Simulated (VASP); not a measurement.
# ZnCdO2 (R3m) in VASP: single point with PBE

Aim: the single point of ZnCdO2 with PBE.

Program: VASP 6.6.1. These are calculated values, not measurements. Logs are shortened: lines on timing, memory, paths and dates and some standing lists are left out, and cuts for length are marked.

## Step 1: The cell of the first run

It takes space group R3m (No. 160, trigonal). Conventional cell: a = 3.417 Å, b = 3.417 Å, c = 17.171 Å, α = 90.00°, β = 90.00°, γ = 120.00°. Zn (site symmetry 3m) has 4 O at 1.96 to 2.06 Å within 2.6 Å. Cd (site symmetry 3m) has 4 O at 2.18 to 2.22 Å within 2.9 Å. Within 2.7 Å of O (site symmetry 3m) lie 3 Zn at 2.06 Å and 1 Cd at 2.22 Å. Within 2.6 Å of O (site symmetry 3m) lie 1 Zn at 1.96 Å and 3 Cd at 2.18 Å.

## Step 2: Single point, PBE

Input file INCAR:

```
PREC     = Accurate       # precision mode
ENCUT    = 520            # plane-wave cutoff, eV
EDIFF    = 1E-6           # SCF threshold, eV
ISMEAR   = -1             # smearing method
SIGMA    = 0.02           # smearing width, eV
LREAL    = False          # projectors in reciprocal space
LASPH    = True           # aspherical terms in the spheres
NELM     = 100            # most SCF steps
ALGO     = Fast           # electronic algorithm
ISIF     = 2              # what is computed and relaxed
LWAVE    = False          # write WAVECAR
LCHARG   = False          # write CHGCAR
GGA      = PE             # functional
NBANDS   = 26             # bands
```

Input file KPOINTS:

```
Automatic mesh
0
Gamma
  10 10 10
```

Input file POSCAR:

```
ZnCdO2
1.0
    1.7085817029      0.9864501061      5.7236587777
   -1.7085817029      0.9864501061      5.7236587777
    0.0000000000     -1.9729002122      5.7236587777
Zn Cd O
1 1 2
Direct
    0.9995109822     -0.0004890178     -0.0004890178
    0.4972618360      0.4972618360      0.4972618360
    0.3679974521      0.3679974521      0.3679974521
    0.8852297297      0.8852297297      0.8852297297
```

Potentials or basis: VASP PAW PBE potentials, release 64 (Zn, Cd, O).

Started as:

```console
$ cat potpaw_PBE.64/Zn/POTCAR potpaw_PBE.64/Cd/POTCAR potpaw_PBE.64/O/POTCAR > POTCAR
$ mpirun -np 1 vasp_std > vasp.out
```

OUTCAR:

```text
PREC = Accurate
   ENCUT = 520
   EDIFF = 1E-6
   ISMEAR = -1
   LREAL = False
   LASPH = True
   NELM = 100
   ISIF = 2
   GGA = PE

 ion  position               nearest neighbor table
   1  1.000  1.000  1.000-   4 1.96   3 2.06   3 2.06   3 2.06
   2  0.497  0.497  0.497-   4 2.18   4 2.18   4 2.18   3 2.22
   3  0.368  0.368  0.368-   1 2.06   1 2.06   1 2.06   2 2.22
   4  0.885  0.885  0.885-   1 1.96   2 2.18   2 2.18   2 2.18

  LATTYP: Found a trigonal (rhomboedric) cell.
 ALAT       =     6.0541394971
 COS(alpha) =     0.8407070149

  Lattice vectors:

 A1 = (   1.7085817029,   0.9864501061,   5.7236587777)
 A2 = (  -1.7085817029,   0.9864501061,   5.7236587777)
 A3 = (   0.0000000000,  -1.9729002122,   5.7236587777)

Analysis of symmetry for initial positions (statically):
=====================================================================
 Subroutine PRICEL returns:
 Original cell was already a primitive cell.

 Routine SETGRP: Setting up the symmetry group for a
 trigonal (rhombohedral) supercell.

 Subroutine GETGRP returns: Found  6 space group operations
 (whereof  6 operations were pure point group operations)
 out of a pool of 12 trial point group operations.

The static configuration has the point symmetry C_3v.

Analysis of symmetry for dynamics (positions and initial velocities):
=====================================================================
 Subroutine PRICEL returns:
 Original cell was already a primitive cell.

 Routine SETGRP: Setting up the symmetry group for a
 trigonal (rhombohedral) supercell.

 Subroutine GETGRP returns: Found  6 space group operations
 (whereof  6 operations were pure point group operations)
 out of a pool of 12 trial point group operations.

The dynamic configuration has the point symmetry C_3v.

 Subroutine INISYM returns: Found  6 space group operations
 (whereof  6 operations are pure point group operations),
 and found     1 'primitive' translations

----------------------------------------------------------------------------------------

                                     Primitive cell

  volume of cell :      57.8810

  direct lattice vectors                    reciprocal lattice vectors
     1.708581703  0.986450106  5.723658778     0.292640381  0.168956003  0.058237807
    -1.708581703  0.986450106  5.723658778    -0.292640381  0.168956003  0.058237807
     0.000000000 -1.972900212  5.723658778     0.000000000 -0.337912005  0.058237807

  length of vectors
     6.054139497  6.054139497  6.054139497     0.342893811  0.342893811  0.342893811

  position of ions in fractional coordinates (direct lattice)
     0.999510982  0.999510982  0.999510982
     0.497261836  0.497261836  0.497261836
     0.367997452  0.367997452  0.367997452
     0.885229730  0.885229730  0.885229730

  ion indices of the primitive-cell ions
   primitive index   ion index
                 1           1
                 2           2
                 3           3
                 4           4

----------------------------------------------------------------------------------------

 KPOINTS: Automatic mesh

Automatic generation of k-mesh.
 Grid dimensions read from file:
 generate k-points for:   10   10   10

 Generating k-lattice:

  Cartesian coordinates                     Fractional coordinates (reciprocal lattice)
     0.029264038  0.016895600  0.005823781     0.100000000  0.000000000  0.000000000
    -0.029264038  0.016895600  0.005823781     0.000000000  0.100000000  0.000000000
     0.000000000 -0.033791201  0.005823781     0.000000000  0.000000000  0.100000000

  Length of vectors
     0.034289381  0.034289381  0.034289381

  Shift w.r.t. Gamma in fractional coordinates (k-lattice)
     0.000000000  0.000000000  0.000000000

 Subroutine IBZKPT returns following result:
 ===========================================

 Found    116 irreducible k-points:

 Following reciprocal coordinates:
            Coordinates               Weight
  0.000000  0.000000  0.000000      1.000000
  0.100000  0.000000  0.000000      6.000000
  0.200000  0.000000  0.000000      6.000000
  0.300000  0.000000  0.000000      6.000000
  0.400000  0.000000  0.000000      6.000000
  0.500000  0.000000  0.000000      3.000000
[... 16 lines left out ...]
  0.300000  0.300000  0.000000      6.000000
  0.400000  0.300000  0.000000     12.000000
 [... further k-points ...]
   k-points           NKPTS =    116   k-points in BZ     NKDIM =    116   number of bands    NBANDS=     26
   number of dos      NEDOS =    301   number of ions     NIONS =      4
   total plane-waves  NPLWV = 110592
   dimension x,y,z NGX =    48 NGY =   48 NGZ =   48
   dimension x,y,z NGXF=    96 NGYF=   96 NGZF=   96
   ions per type =               1   1   2
   NGX,Y,Z   is equivalent  to a cutoff of  13.18, 13.18, 13.18 a.u.
   NGXF,Y,Z  is equivalent  to a cutoff of  26.36, 26.36, 26.36 a.u.
 SYSTEM =  unknown system
   PREC   = accura    normal or accurate (medium, high low for compatibility)
   ISTART =      0    job   : 0-new  1-cont  2-samecut
   ICHARG =      2    charge: 1-file 2-atom 10-const
   ISPIN  =      1    spin polarized calculation?
   LNONCOLLINEAR =      F non collinear calculations
   LSORBIT =      F    spin-orbit coupling
   LASPH  =      T    aspherical Exc in radial PAW
   ENCUT  =  520.0 eV  38.22 Ry    6.18 a.u.  11.26 11.26 11.26*2*pi/ulx,y,z
   NELM   =    100;   NELMIN=  2; NELMDL= -5     # of ELM steps
   EDIFF  = 0.1E-05   stopping-criterion for ELM
   LREAL  =      F    real-space projection
   EDIFFG = 0.1E-04   stopping-criterion for IOM
   NSW    =      0    number of steps for IOM
   IBRION =     -1    ionic relax: 0-MD 1-quasi-New 2-CG
   NFREE  =      0    steps in history (QN), initial steepest desc. (CG)
   ISIF   =      2    stress and relaxation
   ISYM   =      2    0-nonsym 1-usesym 2-fastsym
   POTIM  = 0.5000    time-step for ionic-motion
   TEBEG  =    0.0;   TEEND  =   0.0 temperature during run
   PSTRESS=    0.0 pullay stress
   NELECT =      36.0000    total number of electrons
   NUPDOWN=      -1.0000    fix difference up-down
   EMIN   =  10.00;   EMAX   =-10.00  energy-range for DOS
   EFERMI =   0.00;   METHOD = LEGACY
   ISMEAR =    -1;   SIGMA  =   0.02  broadening in eV -4-tet -1-fermi 0-gaus
   EFERMI_NEDOS =   21; number of points for ismear=-14 and -15
   IALGO  =     68    algorithm
   IMIX   =      4    mixing-type and parameters
     AMIX     =   0.40;   BMIX     =  1.00
     AMIX_MAG =   1.60;   BMIX_MAG =  1.00
  volume/ion in A,a.u.               =      14.47        97.65
  Fermi-wavevector in a.u.,A,eV,Ry     =   1.397431  2.640762 26.569640  1.952813
  Thomas-Fermi vector in A             =   2.520688
   LORBIT       =      0    0 simple, 1 ext, 2 COOP (PROOUT), +10 PAW based schemes
   GGA     = PE    functional components
   LHFCALC =     F    Hartree Fock is set to
   AEXX    =    0.0000 exact exchange contribution
   IVDW    =     0    specifies the selected vdW correction
   LEPSILON=     F    determine dielectric tensor
   LRPA    =     F    only Hartree local field effects (RPA)
 non-spin polarized calculation
 RMM-DIIS sequential band-by-band and
  energy-cutoff  :      520.00
  volume of cell :       57.88
 maximum number of plane-waves:      1578
 NGX is ok and might be reduce to    48
   NGX = 23   NGY = 23   NGZ = 23

 number of electron      36.0000002 magnetization

 Free energy of the ion-electron system (eV)
  ---------------------------------------------------
  ext. energy  EPLUGINS =         0.00000000
  ---------------------------------------------------
  free energy    TOTEN  =       -16.42346287 eV

  energy without entropy =      -16.42331708  energy(sigma->0) =      -16.42338998

 E-fermi :   0.5726     XC(G=0): -10.3787

 val. band max:        0.5480254552   @ k =   0.0000   0.0000   0.0000
 cond. band min:       0.9274455664   @ k =   0.1000   0.1000   0.1000
 fundamental gap:      0.3794201112
 Fermi energy:         0.5726386690

 k-point     1 :       0.0000    0.0000    0.0000
  band No.  band energies     occupation
      1     -16.6827      2.00000
      2     -16.2055      2.00000
      3      -6.4515      2.00000
      4      -6.4515      2.00000
      5      -6.3759      2.00000
      6      -5.7394      2.00000
[... 18 lines left out ...]
     25      13.8881      0.00000
     26      13.8881      0.00000

 k-point     2 :       0.1000    0.0000    0.0000
  band No.  band energies     occupation
      1     -16.6451      2.00000
      2     -16.1926      2.00000
      3      -6.4516      2.00000
      4      -6.4070      2.00000
      5      -6.3313      2.00000
      6      -5.7727      2.00000
[... 18 lines left out ...]
     25      13.2886      0.00000
     26      13.7730      0.00000

 k-point     3 :       0.2000    0.0000    0.0000
  band No.  band energies     occupation
      1     -16.5434      2.00000
      2     -16.1609      2.00000
      3      -6.4564      2.00000
      4      -6.2972      2.00000
      5      -6.1960      2.00000
      6      -5.8470      2.00000
[... 18 lines left out ...]
     25      13.1927      0.00000
     26      13.5954      0.00000

 k-point     4 :       0.3000    0.0000    0.0000
  band No.  band energies     occupation
      1     -16.4077      2.00000
      2     -16.1299      2.00000
      3      -6.4507      2.00000
      4      -6.1895      2.00000
      5      -6.0234      2.00000
      6      -5.8974      2.00000
[... 18 lines left out ...]
     25      12.7925      0.00000
     26      13.5939      0.00000
[... 496 lines left out ...]
      1     -16.3530      2.00000
      2     -16.1072      2.00000
      3      -6.3057      2.00000
      4      -6.2176      2.00000
      5      -6.0602      2.00000
      6      -5.8612      2.00000
[... 18 lines left out ...]
     25      11.8815      0.00000
     26      13.7758      0.00000

 k-point    23 :       0.3000    0.3000    0.0000
  band No.  band energies     occupation
      1     -16.4022      2.00000
      2     -16.1342      2.00000
      3      -6.4137      2.00000
      4      -6.1985      2.00000
      5      -6.0813      2.00000
      6      -5.8956      2.00000
[... 18 lines left out ...]
     25      13.3463      0.00000
     26      13.5178      0.00000

 k-point    24 :       0.4000    0.3000    0.0000
  band No.  band energies     occupation
      1     -16.3245      2.00000
      2     -16.1178      2.00000
      3      -6.3719      2.00000
      4      -6.1929      2.00000
      5      -6.0000      2.00000
      6      -5.8654      2.00000
[... 18 lines left out ...]
     25      12.6686      0.00000
     26      13.3105      0.00000

 [... further k-points ...]

------------------------ aborting loop because EDIFF is reached ----------------------------------------

  FORCE on cell =-STRESS in cart. coord.  units (eV):
  Direction    XX          YY          ZZ          XY          YZ          ZX
  --------------------------------------------------------------------------------------
  -------------------------------------------------------------------------------------
  Total        0.3682895      0.3682895      0.4113062      0.0000000     -0.0000000      0.0000000
  in kB       10.1944566     10.1944566     11.3851827      0.0000000     -0.0000000      0.0000000
  external PRESSURE =      10.5913653 kB  Pullay stress =       0.0000000 kB

 VOLUME and BASIS-vectors are now :
 -----------------------------------------------------------------------------
  energy-cutoff  :      520.00
  volume of cell :       57.88
      direct lattice vectors                 reciprocal lattice vectors
     1.708581703  0.986450106  5.723658778     0.292640381  0.168956003  0.058237807
    -1.708581703  0.986450106  5.723658778    -0.292640381  0.168956003  0.058237807
     0.000000000 -1.972900212  5.723658778     0.000000000 -0.337912005  0.058237807

 POSITION                                       TOTAL-FORCE (eV/Angst)
 -----------------------------------------------------------------------------------
      0.00000      0.00000     17.16258         0.000000      0.000000      0.023414
      0.00000      0.00000      8.53847         0.000000     -0.000000     -0.035695
      0.00000      0.00000      6.31888         0.000000     -0.000000     -0.033537
      0.00000      0.00000     15.20026         0.000000     -0.000000      0.045818
 -----------------------------------------------------------------------------------
    total drift:                               -0.000000     -0.000000     -0.000454

  FREE ENERGIE OF THE ION-ELECTRON SYSTEM (eV)
  ---------------------------------------------------
  free  energy   TOTEN  =       -16.4234628726 eV

  energy  without entropy=      -16.4233170802  energy(sigma->0) =      -16.42338998
```

Wall time 5.4 min (1 thread of Intel Xeon Platinum 8488C (Sapphire Rapids), shared host); peak memory 0.44 GiB.

What came out:

| Property | Result |
| --- | --- |
| Free energy | -16.4235 eV |
| Pressure | 1.1 GPa |
| Largest force | 0.046 eV/Å |
| Band gap on the k mesh | 0.01 eV |

Forces on the atoms (eV/Å):
```
Zn   0.000  0.000  0.023
Cd   0.000  0.000 -0.036
O    0.000  0.000 -0.034
O    0.000  0.000  0.046
```

Caveat: the smearing spreads over this small gap; semilocal functionals underestimate gaps, and a narrow one can read as zero. A k mesh can miss the band edges.

The gap in the log of VASP goes by the Fermi energy; the results here count the filled bands.